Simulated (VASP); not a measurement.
Given:

```yaml
crystal:
  lattice:
    - [7.24888, 0.00000, 0.00000]
    - [0.00000, 7.24888, 0.00000]
    - [0.00000, 0.00000, 7.24888]
  atoms:
    - { symbol: B, position: [0.50266, 0.00451, 0.00398] }
    - { symbol: B, position: [0.74944, 0.24869, 0.00144] }
    - { symbol: B, position: [0.74933, 0.00204, 0.24815] }
    - { symbol: B, position: [0.00160, 0.00088, 0.00044] }
    - { symbol: B, position: [0.25448, 0.25270, 0.00401] }
    - { symbol: B, position: [0.49863, 0.49943, 0.00145] }
    - { symbol: B, position: [0.75031, 0.75073, 0.99891] }
    - { symbol: B, position: [0.25468, 0.00465, 0.25230] }
    - { symbol: B, position: [0.74918, 0.49914, 0.24274] }
    - { symbol: B, position: [0.49862, 0.00197, 0.49900] }
    - { symbol: B, position: [0.74916, 0.24321, 0.49880] }
    - { symbol: B, position: [0.75039, 0.99936, 0.75028] }
    - { symbol: B, position: [0.00076, 0.50038, 0.99894] }
    - { symbol: B, position: [0.25086, 0.75157, 0.00043] }
    - { symbol: B, position: [0.00092, 0.25040, 0.25000] }
    - { symbol: B, position: [0.25206, 0.49931, 0.24816] }
    - { symbol: B, position: [0.50041, 0.75090, 0.24998] }
    - { symbol: B, position: [0.00079, 0.99939, 0.49987] }
    - { symbol: B, position: [0.25210, 0.24858, 0.49894] }
    - { symbol: B, position: [0.49321, 0.49922, 0.49881] }
    - { symbol: B, position: [0.74959, 0.75037, 0.49903] }
    - { symbol: B, position: [0.25085, 0.00083, 0.75107] }
    - { symbol: B, position: [0.50043, 0.25044, 0.75049] }
    - { symbol: B, position: [0.74955, 0.49957, 0.74984] }
    - { symbol: B, position: [0.00069, 0.75069, 0.24884] }
    - { symbol: B, position: [0.00042, 0.49951, 0.49908] }
    - { symbol: B, position: [0.24938, 0.75075, 0.49988] }
    - { symbol: B, position: [0.00069, 0.24926, 0.75018] }
    - { symbol: B, position: [0.24937, 0.50033, 0.75033] }
    - { symbol: B, position: [0.49925, 0.75066, 0.75018] }
    - { symbol: B, position: [0.00012, 0.75010, 0.74967] }
    - { symbol: N, position: [0.63826, 0.11649, 0.11578] }
    - { symbol: N, position: [0.87730, 0.37551, 0.12220] }
    - { symbol: N, position: [0.87723, 0.12269, 0.37504] }
    - { symbol: N, position: [0.12676, 0.12632, 0.12589] }
    - { symbol: N, position: [0.36649, 0.38820, 0.11585] }
    - { symbol: N, position: [0.62548, 0.62727, 0.12220] }
    - { symbol: N, position: [0.87748, 0.87377, 0.12400] }
    - { symbol: N, position: [0.36670, 0.11657, 0.38773] }
    - { symbol: N, position: [0.87562, 0.62559, 0.37513] }
    - { symbol: N, position: [0.62553, 0.12265, 0.62690] }
    - { symbol: N, position: [0.87562, 0.37557, 0.62514] }
    - { symbol: N, position: [0.87756, 0.12448, 0.87328] }
    - { symbol: N, position: [0.12377, 0.62753, 0.12402] }
    - { symbol: N, position: [0.37632, 0.87672, 0.12584] }
    - { symbol: N, position: [0.12531, 0.37514, 0.37473] }
    - { symbol: N, position: [0.37269, 0.62728, 0.37503] }
    - { symbol: N, position: [0.62520, 0.87529, 0.37472] }
    - { symbol: N, position: [0.12376, 0.12445, 0.62702] }
    - { symbol: N, position: [0.37269, 0.37551, 0.62687] }
    - { symbol: N, position: [0.62562, 0.62564, 0.62512] }
    - { symbol: N, position: [0.87528, 0.87438, 0.62477] }
    - { symbol: N, position: [0.37626, 0.12629, 0.87620] }
    - { symbol: N, position: [0.62522, 0.37524, 0.87476] }
    - { symbol: N, position: [0.87523, 0.62526, 0.87392] }
    - { symbol: N, position: [0.12396, 0.87396, 0.37596] }
    - { symbol: N, position: [0.12439, 0.62525, 0.62482] }
    - { symbol: N, position: [0.37446, 0.87373, 0.62704] }
    - { symbol: N, position: [0.12386, 0.37642, 0.87348] }
    - { symbol: N, position: [0.37447, 0.62753, 0.87330] }
    - { symbol: N, position: [0.62641, 0.87391, 0.87342] }
    - { symbol: N, position: [0.12568, 0.87569, 0.87525] }
    - { symbol: C, position: [0.63616, 0.38618, 0.38579] }
```
Cell charge -1.

These are PBE GGA, VASP's PBE PAW potentials (set 64) (plane waves; VASP 6.6.1) values and carry that method's errors. Run with PREC = Normal, LREAL = Auto, ISYM = 0, NELECT = 253.0, 400 eV cut-off, 1×1×1 Γ-centred mesh, Gaussian smearing of 0.050 eV, potentials B N C. Starting moments (MAGMOM): 63*0.0159. The cell's moment is fixed (NUPDOWN = 1).

At this cut-off the stress carries a Pulay error, which pulls relaxed volumes low. The cell is charged, with a uniform compensating background.  The supercell is sampled at Γ alone, which is coarse: total energies, pressure and levels can be off, energies of defects by several tenths of an eV.

Problem. What does the run give for the cell moment, energy per atom (σ→0), pressure?

Solution. 
```yaml
cell_moment: 1.00 μB
energy per atom (σ→0): -8.448 eV/atom
pressure: 2.61 GPa
```

Problem. Give the moment on each site (PAW-sphere projection).

Solution. 
| site | moment (μB) |
|---|---|
| B1 | -0.01 |
| B2 | 0.00 |
| B3 | 0.00 |
| B4 | 0.00 |
| B5 | -0.01 |
| B6 | 0.00 |
| B7 | 0.00 |
| B8 | -0.01 |
| B9 | 0.00 |
| B10 | 0.00 |
| B11 | 0.00 |
| B12 | 0.00 |
| B13 | 0.00 |
| B14 | 0.00 |
| B15 | 0.00 |
| B16 | 0.00 |
| B17 | 0.00 |
| B18 | 0.00 |
| B19 | 0.00 |
| B20 | 0.00 |
| B21 | 0.00 |
| B22 | 0.00 |
| B23 | 0.00 |
| B24 | 0.00 |
| B25 | 0.00 |
| B26 | 0.00 |
| B27 | 0.00 |
| B28 | 0.00 |
| B29 | 0.00 |
| B30 | 0.00 |
| B31 | 0.00 |
| N32 | 0.17 |
| N33 | 0.00 |
| N34 | 0.00 |
| N35 | 0.00 |
| N36 | 0.17 |
| N37 | 0.00 |
| N38 | 0.02 |
| N39 | 0.17 |
| N40 | 0.00 |
| N41 | 0.00 |
| N42 | 0.00 |
| N43 | 0.02 |
| N44 | 0.02 |
| N45 | 0.00 |
| N46 | 0.00 |
| N47 | 0.00 |
| N48 | 0.00 |
| N49 | 0.02 |
| N50 | 0.00 |
| N51 | 0.00 |
| N52 | 0.01 |
| N53 | 0.00 |
| N54 | 0.00 |
| N55 | 0.01 |
| N56 | 0.02 |
| N57 | 0.01 |
| N58 | 0.02 |
| N59 | 0.02 |
| N60 | 0.02 |
| N61 | 0.02 |
| N62 | 0.01 |
| C63 | 0.00 |

The cell is a supercell with a defect, built from BN (zinc blende): C_N-vac_B, charge -1.
